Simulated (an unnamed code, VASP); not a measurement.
# SnTeS in two plane-wave programs, part 2 of 3

Wanted: the spread between two codes on one cell, functional and k mesh. The cell is taken from a series of runs on this material, whose earlier steps may have relaxed, scaled, displaced or heated it; both programs get it as it stands.

VASP 6.6.1 and the unnamed code.

So far: Set-up; the unnamed code: zone-centre phonons, PBE, pair 1.

## 3. VASP: zone-centre phonons, PBE, pair 1

Level of this step: PBE; plane waves and PAW (Sn_d, S, Te) (VASP).

The same cell, functional, mesh and smearing now go to VASP, with its own data sets.

Lines of VASP's logs that name or quote its potential files are left out.

INCAR reads:

```
SYSTEM = SnTeS
PREC = Accurate
ENCUT = 500
EDIFF = 1E-08
NELM = 120
ISMEAR = 1
SIGMA = 0.2
LREAL = .FALSE.
ALGO = Normal
GGA = PE
NBANDS = 19
LORBIT = 11
LWAVE = .FALSE.
LCHARG = .FALSE.
ISIF = 2
IBRION = 8
LASPH = .TRUE.
GGA_COMPAT = .FALSE.
NELMDL = -8
KPAR = 2
```

POSCAR reads:

```
SnTeS
1.0
    3.8171894170      0.0000000000      0.0000000000
   -1.9085947085      3.3057830062      0.0000000000
    0.0000000000      0.0000000000     30.0000000000
Sn S Te
1 1 1
Direct
    0.0000000000      0.0000000000      0.3378436093
    0.3333333333      0.6666666667      0.3858569715
    0.6666666667      0.3333333333      0.2729660858
```

KPOINTS reads:

```
Automatic mesh
0
Gamma
12 12 1
0 0 0
```

Potentials, in the order of the species: Sn_d, S and Te (PBE family, release 64).

On the command line:

```bash
> mpirun -np 2 vasp_std
```

Numbers of over 12 decimals in the logs are rounded to 6 here.

The log of the run:

```text
[banner, memory and clock lines left out]
running    2 mpi-ranks, on    1 nodes
 distrk:  each k-point on    1 cores,    2 groups
 distr:  one band on    1 cores,    1 groups

 POSCAR found type information on POSCAR SnS Te
 POSCAR found :  3 types and       3 ions
 LDA part: xc-table for (Slater+PW92), standard interpolation
 POSCAR, INCAR and KPOINTS ok, starting setup
 FFT: planning ... GRIDC
 FFT: planning ... GRID_SOFT
 FFT: planning ... GRID
 WAVECAR not read
 entering main loop
       N       E                     dE             d eps       ncg     rms          rms(c)
DAV:   1     0.168733844772E+03    0.16873E+03   -0.10068E+04   874   0.979E+02
DAV:   2     0.807843725170E+01   -0.16066E+03   -0.15729E+03   946   0.214E+02
DAV:   3    -0.112000165220E+02   -0.19278E+02   -0.19187E+02   939   0.853E+01
DAV:   4    -0.118156822320E+02   -0.61567E+00   -0.61398E+00  1079   0.178E+01
DAV:   5    -0.118298018765E+02   -0.14120E-01   -0.14119E-01  1090   0.252E+00
DAV:   6    -0.118299544594E+02   -0.15258E-03   -0.15258E-03  1066   0.243E-01
DAV:   7    -0.118299615398E+02   -0.70804E-05   -0.70806E-05  1128   0.459E-02
DAV:   8    -0.118299616466E+02   -0.10681E-06   -0.10649E-06  1061   0.572E-03    0.762E+00
DAV:   9    -0.115316243165E+02    0.29834E+00   -0.13009E+00  1008   0.788E+00    0.496E+00
DAV:  10    -0.115384707132E+02   -0.68464E-02   -0.72167E-01   849   0.450E+00    0.168E+00
DAV:  11    -0.115160192292E+02    0.22451E-01   -0.25073E-01   835   0.229E+00    0.437E-01
DAV:  12    -0.115142925213E+02    0.17267E-02   -0.12527E-02   900   0.863E-01    0.360E-01
DAV:  13    -0.115141740706E+02    0.11845E-03   -0.36643E-03   911   0.290E-01    0.214E-01
DAV:  14    -0.115141077483E+02    0.66322E-04   -0.21483E-03   934   0.239E-01    0.106E-01
[...]
DAV:  28    -0.115142822588E+02   -0.13792E-06   -0.65701E-09   873   0.533E-04    0.145E-03
DAV:  29    -0.115142828904E+02   -0.63157E-06   -0.69602E-09   752   0.437E-04    0.737E-04
DAV:  30    -0.115142834296E+02   -0.53925E-06   -0.46449E-09   737   0.285E-04    0.535E-04
DAV:  31    -0.115142836568E+02   -0.22720E-06   -0.17891E-09   803   0.194E-04    0.466E-04
DAV:  32    -0.115142838342E+02   -0.17737E-06   -0.11031E-09   670   0.148E-04    0.463E-04
DAV:  33    -0.115142838790E+02   -0.44761E-07    0.85045E-11   801   0.121E-04    0.249E-04
DAV:  34    -0.115142839021E+02   -0.23173E-07    0.15284E-10   730   0.839E-05    0.628E-05
DAV:  35    -0.115142839113E+02   -0.91050E-08    0.31618E-10   685   0.497E-05
   1 F= -.11514284E+02 E0= -.11514018E+02  d E =-.798817E-03
 Linear response reoptimize wavefunctions to high precision
DAV:   1    -0.115142839145E+02   -0.32815E-08    0.36024E-10   740   0.314E-05
DAV:   2    -0.115142839145E+02    0.72760E-10    0.39038E-10   500   0.155E-05
 Linear response DOF=           6
 Linear response progress:
  Degree of freedom:   1/  6
       N       E                     dE             d eps       ncg     rms          rms(c)
RMM:   1    -0.208382013565E+00   -0.20838E+00    0.71269E-01  3317   0.132E+01
RMM:   2    -0.213876482730E+00   -0.54945E-02   -0.14778E-02  5106   0.931E-01    0.866E-02
RMM:   3    -0.213802532474E+00    0.73950E-04   -0.13077E-03  5609   0.248E-01    0.471E-02
RMM:   4    -0.213546315511E+00    0.25622E-03   -0.11902E-04  5659   0.802E-02    0.198E-02
RMM:   5    -0.213441717135E+00    0.10460E-03   -0.20817E-05  5666   0.323E-02    0.529E-03
RMM:   6    -0.213446651588E+00   -0.49345E-05   -0.28930E-06  6319   0.122E-02    0.235E-03
RMM:   7    -0.213453719275E+00   -0.70677E-05   -0.81023E-07  6244   0.479E-03    0.617E-04
RMM:   8    -0.213456321743E+00   -0.26025E-05   -0.21477E-07  6354   0.207E-03    0.955E-05
RMM:   9    -0.213456888791E+00   -0.56705E-06    0.20330E-08  6452   0.916E-04    0.358E-05
RMM:  10    -0.213456854887E+00    0.33905E-07   -0.34644E-08  6351   0.435E-04    0.129E-05
RMM:  11    -0.213456854547E+00    0.33981E-09   -0.75807E-09  6573   0.220E-04    0.108E-05
 first order change of Fermi-energy  -0.25694E-04
 force on displaced ion       1 direction 1 :  -3.661  -0.000  -0.000
 Linear response progress:
  Degree of freedom:   2/  6
       N       E                     dE             d eps       ncg     rms          rms(c)
RMM:   1    -0.236805675249E+00   -0.23681E+00    0.68207E-01   861   0.131E+01
RMM:   2    -0.241615120739E+00   -0.48094E-02   -0.16588E-02  1333   0.910E-01    0.146E-01
RMM:   3    -0.240735007469E+00    0.88011E-03   -0.15780E-03  1485   0.267E-01    0.917E-02
RMM:   4    -0.240439335513E+00    0.29567E-03   -0.27896E-04  1407   0.109E-01    0.566E-02
RMM:   5    -0.240022968709E+00    0.41637E-03   -0.75632E-05  1458   0.584E-02    0.171E-02
RMM:   6    -0.240042439552E+00   -0.19471E-04   -0.86934E-06  1588   0.207E-02    0.837E-03
RMM:   7    -0.240095446081E+00   -0.53007E-04   -0.26634E-06  1476   0.991E-03    0.223E-03
RMM:   8    -0.240097169291E+00   -0.17232E-05   -0.44326E-07  1533   0.384E-03    0.120E-03
RMM:   9    -0.240101165620E+00   -0.39963E-05    0.18574E-07  1497   0.162E-03    0.248E-04
RMM:  10    -0.240101960972E+00   -0.79535E-06    0.16251E-07  1545   0.777E-04    0.107E-04
RMM:  11    -0.240102687290E+00   -0.72632E-06    0.95602E-08  1552   0.392E-04    0.589E-05
RMM:  12    -0.240103253156E+00   -0.56587E-06    0.83007E-08  1440   0.335E-04    0.594E-05
[...]
RMM:  19    -0.240102936904E+00    0.42709E-08    0.93298E-09  1379   0.134E-05    0.136E-06
 first order change of Fermi-energy   0.12729E+01
 force on displaced ion       1 direction 3 :   0.000   0.000 -11.104
 Linear response progress:
  Degree of freedom:   3/  6
       N       E                     dE             d eps       ncg     rms          rms(c)
RMM:   1    -0.102888535219E+00   -0.10289E+00    0.36635E-02  6565   0.182E+00
RMM:   2    -0.101621398992E+00    0.12671E-02   -0.38339E-03  5105   0.364E-01    0.118E-01
RMM:   3    -0.101937215741E+00   -0.31582E-03   -0.29241E-04  5374   0.107E-01    0.546E-02
RMM:   4    -0.102263953702E+00   -0.32674E-03   -0.73789E-05  5543   0.494E-02    0.131E-02
RMM:   5    -0.102322576578E+00   -0.58623E-04   -0.46521E-06  5779   0.149E-02    0.573E-03
RMM:   6    -0.102310322499E+00    0.12254E-04   -0.74040E-07  5874   0.471E-03    0.263E-03
RMM:   7    -0.102320990173E+00   -0.10668E-04   -0.33250E-07  5640   0.195E-03    0.121E-04
RMM:   8    -0.102320452467E+00    0.53771E-06    0.31889E-07  6283   0.555E-04    0.792E-05
RMM:   9    -0.102319940783E+00    0.51168E-06    0.63977E-07  6028   0.181E-04    0.405E-05
RMM:  10    -0.102319983652E+00   -0.42869E-07   -0.46820E-07  5762   0.876E-05    0.252E-05
RMM:  11    -0.102320196788E+00   -0.21314E-06    0.14435E-08  6157   0.366E-05    0.149E-05
RMM:  12    -0.102320193584E+00    0.32042E-08    0.12848E-07  5961   0.161E-05    0.395E-06
RMM:  13    -0.102320192585E+00    0.99883E-09   -0.17935E-08  6186   0.589E-06    0.604E-07
 first order change of Fermi-energy   0.83915E-04
 force on displaced ion       2 direction 1 :  -2.815  -0.000  -0.000
 Linear response progress:
  Degree of freedom:   4/  6
       N       E                     dE             d eps       ncg     rms          rms(c)
RMM:   1    -0.138223916771E+00   -0.13822E+00    0.38003E-02  1661   0.188E+00
RMM:   2    -0.136386468313E+00    0.18374E-02   -0.37261E-03  1377   0.329E-01    0.140E-01
RMM:   3    -0.136177231218E+00    0.20924E-03   -0.37125E-04  1413   0.114E-01    0.715E-02
RMM:   4    -0.136181036915E+00   -0.38057E-05   -0.13301E-04  1313   0.607E-02    0.458E-02
RMM:   5    -0.136176328286E+00    0.47086E-05   -0.34881E-05  1419   0.338E-02    0.156E-02
RMM:   6    -0.136160593698E+00    0.15735E-04   -0.37427E-06  1480   0.118E-02    0.461E-03
RMM:   7    -0.136153954682E+00    0.66390E-05   -0.90508E-07  1380   0.486E-03    0.136E-03
RMM:   8    -0.136156755087E+00   -0.28004E-05   -0.11690E-07  1451   0.188E-03    0.704E-04
RMM:   9    -0.136158285936E+00   -0.15308E-05   -0.39837E-09  1433   0.680E-04    0.223E-04
RMM:  10    -0.136158192531E+00    0.93406E-07    0.73468E-08  1424   0.408E-04    0.111E-04
RMM:  11    -0.136158322533E+00   -0.13000E-06    0.48793E-08  1474   0.221E-04    0.547E-05
RMM:  12    -0.136159249739E+00   -0.92721E-06   -0.64774E-09  1446   0.355E-04    0.468E-05
RMM:  13    -0.136159384658E+00   -0.13492E-06   -0.20910E-07  1471   0.101E-04    0.227E-05
RMM:  14    -0.136159642778E+00   -0.25812E-06   -0.10073E-07  1476   0.115E-04    0.975E-06
RMM:  15    -0.136159673217E+00   -0.30439E-07   -0.37985E-08  1553   0.372E-05    0.107E-05
RMM:  16    -0.136159725675E+00   -0.52458E-07    0.86421E-08  1474   0.341E-05    0.368E-06
RMM:  17    -0.136159729856E+00   -0.41818E-08   -0.28961E-08  1507   0.153E-05    0.418E-06
 first order change of Fermi-energy  -0.71395E+00
 force on displaced ion       2 direction 3 :   0.000  -0.000  -8.327
 Linear response progress:
  Degree of freedom:   5/  6
       N       E                     dE             d eps       ncg     rms          rms(c)
RMM:   1    -0.416683620518E-01   -0.41668E-01    0.21564E-02  6353   0.857E-01
RMM:   2    -0.414204262626E-01    0.24794E-03   -0.17051E-03  4974   0.223E-01    0.521E-02
RMM:   3    -0.415251635064E-01   -0.10474E-03   -0.11671E-04  5536   0.657E-02    0.337E-02
RMM:   4    -0.416290442239E-01   -0.10388E-03   -0.17513E-05  5593   0.272E-02    0.856E-03
RMM:   5    -0.416584200508E-01   -0.29376E-04   -0.13979E-06  5931   0.812E-03    0.247E-03
RMM:   6    -0.416573899901E-01    0.10301E-05   -0.10944E-07  5618   0.308E-03    0.337E-04
RMM:   7    -0.416575754771E-01   -0.18549E-06    0.28655E-08  6005   0.807E-04    0.212E-04
RMM:   8    -0.416581182971E-01   -0.54282E-06    0.13974E-07  5707   0.326E-04    0.333E-05
RMM:   9    -0.416581510334E-01   -0.32736E-07    0.14328E-07  6352   0.106E-04    0.191E-05
RMM:  10    -0.416581306772E-01    0.20356E-07    0.29446E-08  5974   0.317E-05    0.104E-05
RMM:  11    -0.416581221998E-01    0.84775E-08    0.60909E-09  5961   0.162E-05    0.196E-06
 first order change of Fermi-energy  -0.31795E-04
 force on displaced ion       3 direction 1 :  -1.683  -0.000   0.000
 Linear response progress:
  Degree of freedom:   6/  6
       N       E                     dE             d eps       ncg     rms          rms(c)
RMM:   1    -0.787386660174E-01   -0.78739E-01    0.42513E-02  1634   0.102E+00
RMM:   2    -0.782480580018E-01    0.49061E-03   -0.18988E-03  1365   0.219E-01    0.928E-02
RMM:   3    -0.781879430046E-01    0.60115E-04   -0.16086E-04  1344   0.730E-02    0.638E-02
RMM:   4    -0.783197749454E-01   -0.13183E-03   -0.55260E-05  1323   0.412E-02    0.291E-02
RMM:   5    -0.782905705929E-01    0.29204E-04   -0.10484E-05  1410   0.187E-02    0.121E-02
RMM:   6    -0.782877355381E-01    0.28351E-05   -0.11271E-06  1331   0.713E-03    0.765E-03
RMM:   7    -0.782812797074E-01    0.64558E-05   -0.38830E-07  1423   0.399E-03    0.139E-03
RMM:   8    -0.782845465486E-01   -0.32668E-05   -0.38161E-08  1402   0.146E-03    0.593E-04
RMM:   9    -0.782861776697E-01   -0.16311E-05   -0.16203E-08  1380   0.670E-04    0.118E-04
RMM:  10    -0.782865354563E-01   -0.35779E-06    0.11933E-08  1497   0.269E-04    0.632E-05
RMM:  11    -0.782869686158E-01   -0.43316E-06   -0.11852E-07  1369   0.243E-04    0.498E-05
RMM:  12    -0.782872769916E-01   -0.30838E-06   -0.37057E-07  1472   0.143E-04    0.293E-05
RMM:  13    -0.782876621783E-01   -0.38519E-06   -0.18354E-07  1373   0.148E-04    0.168E-05
RMM:  14    -0.782876933446E-01   -0.31166E-07   -0.12283E-08  1555   0.467E-05    0.123E-05
RMM:  15    -0.782877316264E-01   -0.38282E-07    0.11392E-10  1452   0.318E-05    0.846E-06
RMM:  16    -0.782877333903E-01   -0.17639E-08    0.25101E-08  1450   0.273E-05    0.848E-06
 first order change of Fermi-energy  -0.55941E+00
 force on displaced ion       3 direction 3 :  -0.000   0.000  -4.688
 Linear response finished
```

OUTCAR, selected parts (step 3):

```text
ion  position               nearest neighbor table
   1  0.000  0.000  0.338-   2 2.63   2 2.63   2 2.63   3 2.94   3 2.94   3 2.94
   2  0.333  0.667  0.386-   1 2.63   1 2.63   1 2.63
   3  0.667  0.333  0.273-   1 2.94   1 2.94   1 2.94

  LATTYP: Found a hexagonal cell.
 ALAT       =     3.8171894170
 C/A-ratio  =     7.8591855742

 Subroutine GETGRP returns: Found  6 space group operations
 (whereof  6 operations were pure point group operations)

The static configuration has the point symmetry C_3v.

 Found     19 irreducible k-points:

   k-points           NKPTS =     19   k-points in BZ     NKDIM =     19   number of bands    NBANDS=     19

   dimension x,y,z NGX =    28 NGY =   28 NGZ =  224
   dimension x,y,z NGXF=    56 NGYF=   56 NGZF=  448

   ENCUT  =  500.0 eV  36.75 Ry    6.06 a.u.   6.96  6.96 54.70*2*pi/ulx,y,z

   NELECT =      26.0000    total number of electrons

 k-points in reciprocal lattice and weights: Automatic mesh
   0.00000000  0.00000000  0.00000000       0.007
   0.08333333 -0.00000000  0.00000000       0.042
   0.16666667 -0.00000000  0.00000000       0.042
   0.25000000 -0.00000000  0.00000000       0.042
   0.33333333 -0.00000000  0.00000000       0.042
   0.41666667 -0.00000000  0.00000000       0.042
   0.50000000 -0.00000000  0.00000000       0.021
   0.08333333  0.08333333  0.00000000       0.042
   0.16666667  0.08333333  0.00000000       0.083
[...]
0.33333333  0.25000000  0.00000000       0.083
   0.33333333  0.33333333  0.00000000       0.014

 average (electrostatic) potential at core
       1-110.1473       2 -94.3909       3 -96.8900

  Total        1.0130180      1.0130180     -0.0006703      0.0000000      0.0000000     -0.0000000
  in kB        4.2873449      4.2873449     -0.0028370      0.0000000      0.0000000     -0.0000000
  external PRESSURE =       2.8572843 kB  Pullay stress =       0.0000000 kB

  energy-cutoff  :      500.00
  volume of cell :      378.56
      direct lattice vectors                 reciprocal lattice vectors
     3.817189417  0.000000000  0.000000000     0.261972852  0.151250097  0.000000000
    -1.908594708  3.305783006  0.000000000     0.000000000  0.302500194  0.000000000
     0.000000000  0.000000000 30.000000000     0.000000000  0.000000000  0.033333333

 POSITION                                       TOTAL-FORCE (eV/Angst)
 -----------------------------------------------------------------------------------
      0.00000      0.00000     10.13531         0.000000     -0.000000      0.000083
     -0.00000      2.20386     11.57571        -0.000000     -0.000000      0.005674
      1.90859      1.10193      8.18898         0.000000      0.000000     -0.005757
 -----------------------------------------------------------------------------------
    total drift:                                0.000000      0.000000     -0.000549

 Eigenvectors and eigenvalues of the dynamical matrix
 ----------------------------------------------------

   1 f  =    8.874185 THz    55.758147 2PiTHz  296.010939 cm-1    36.700662 meV
             X         Y         Z           dx          dy          dz
      0.000000  0.000000 10.135308    -0.000000    0.000000   -0.463751
     -0.000000  2.203855 11.575709    -0.000000   -0.000000    0.885959
      1.908595  1.101928  8.188983     0.000000    0.000000    0.003313

   2 f  =    5.125287 THz    32.203129 2PiTHz  170.961179 cm-1    21.196475 meV
             X         Y         Z           dx          dy          dz
      0.000000  0.000000 10.135308     0.000001    0.450477   -0.000000
     -0.000000  2.203855 11.575709    -0.000001   -0.892680    0.000000
      1.908595  1.101928  8.188983     0.000000    0.013921   -0.000000

   3 f  =    5.125287 THz    32.203129 2PiTHz  170.961179 cm-1    21.196475 meV
             X         Y         Z           dx          dy          dz
      0.000000  0.000000 10.135308    -0.450477    0.000001    0.000000
     -0.000000  2.203855 11.575709     0.892680   -0.000001   -0.000000
      1.908595  1.101928  8.188983    -0.013921    0.000000   -0.000000

   4 f  =    4.068829 THz    25.565204 2PiTHz  135.721511 cm-1    16.827315 meV
             X         Y         Z           dx          dy          dz
      0.000000  0.000000 10.135308    -0.000000    0.000000    0.598246
     -0.000000  2.203855 11.575709    -0.000000    0.000000    0.315903
      1.908595  1.101928  8.188983     0.000000   -0.000000   -0.736415

   5 f  =    2.438114 THz    15.319121 2PiTHz   81.326724 cm-1    10.083224 meV
             X         Y         Z           dx          dy          dz
      0.000000  0.000000 10.135308     0.000000    0.609206   -0.000000
     -0.000000  2.203855 11.575709     0.000000    0.295953    0.000000
      1.908595  1.101928  8.188983    -0.000000   -0.735717    0.000000

   6 f  =    2.438114 THz    15.319121 2PiTHz   81.326724 cm-1    10.083224 meV
             X         Y         Z           dx          dy          dz
      0.000000  0.000000 10.135308    -0.609206    0.000000    0.000000
     -0.000000  2.203855 11.575709    -0.295953    0.000000   -0.000000
      1.908595  1.101928  8.188983     0.735717   -0.000000    0.000000

   7 f/i=    0.002942 THz     0.018485 2PiTHz    0.098136 cm-1     0.012167 meV
             X         Y         Z           dx          dy          dz
      0.000000  0.000000 10.135308    -0.000000    0.000000   -0.653480
     -0.000000  2.203855 11.575709    -0.000000    0.000000   -0.339532
      1.908595  1.101928  8.188983    -0.000000    0.000000   -0.676522

   8 f/i=    0.003225 THz     0.020261 2PiTHz    0.107562 cm-1     0.013336 meV
             X         Y         Z           dx          dy          dz
      0.000000  0.000000 10.135308    -0.526457    0.385723    0.000000
     -0.000000  2.203855 11.575709    -0.274186    0.200890    0.000000
      1.908595  1.101928  8.188983    -0.546225    0.400207    0.000000

   9 f/i=    0.003225 THz     0.020261 2PiTHz    0.107562 cm-1     0.013336 meV
             X         Y         Z           dx          dy          dz
      0.000000  0.000000 10.135308    -0.385723   -0.526457   -0.000000
     -0.000000  2.203855 11.575709    -0.200890   -0.274186   -0.000000
      1.908595  1.101928  8.188983    -0.400207   -0.546225   -0.000000

 ELASTIC MODULI CONTR FROM IONIC RELAXATION (kBar)
 Direction    XX          YY          ZZ          XY          YZ          ZX
 --------------------------------------------------------------------------------
 XX         -55.3851    -37.1189    -85.3551     -0.0000     12.4698      0.0000
 YY         -37.1189    -55.3851    -85.3551     -0.0000    -12.4698      0.0000
 ZZ         -85.3551    -85.3551   -169.3726     -0.0000      0.0000      0.0000
 XY          -0.0000     -0.0000     -0.0000     -9.1331     -0.0000     23.6758
 YZ          12.4698    -12.4698      0.0000     -0.0000    -30.5646     -0.0000
 ZX           0.0000      0.0000      0.0000     23.6758     -0.0000    -85.6418
 --------------------------------------------------------------------------------
```

## 4. Side by side

Known differences besides the potentials themselves: the unnamed code cuts the interaction across the vacuum, VASP repeats the sheet without a dipole correction; the data sets hold 36 valence electrons in the unnamed code (on its PAW soft_1 files) and 26 in VASP; the cutoff is 420 eV in the unnamed code and 500 eV in VASP. Total energies have different zeros and are not compared.

Both answers:

```
                  quantity  unnamed  VASP  difference
optical mode 1 to 2 (cm⁻¹)    81.0   81.3     -0.38 %
     optical mode 3 (cm⁻¹)   135.3  135.7     -0.33 %
optical mode 4 to 5 (cm⁻¹)   172.5  171.0     +0.91 %
     optical mode 6 (cm⁻¹)   295.9  296.0     -0.04 %
```

Modes are paired by rising frequency, not by their patterns, so a pair may set unlike modes beside each other; they are those without the splitting of longitudinal modes. Where the cell holds vacuum, a pressure given here is an average over it and none of the material.

(Continued in part 3 of 3.)

[Lines on the potential files, build, host, timing and source positions are cut from VASP's logs without a mark.]

[Logs are printed without paths, hosts, clocks, repeated set-up lines and the standing remarks that a program may print on its own settings, such as how far it seeks lower states.]

[Hosts, paths, dates, database ids (printed as entryN), source tags and the programs' standing remarks are cut or masked in the printed files.]

[VASP runs that did not converge can be left out without a line of their own.]
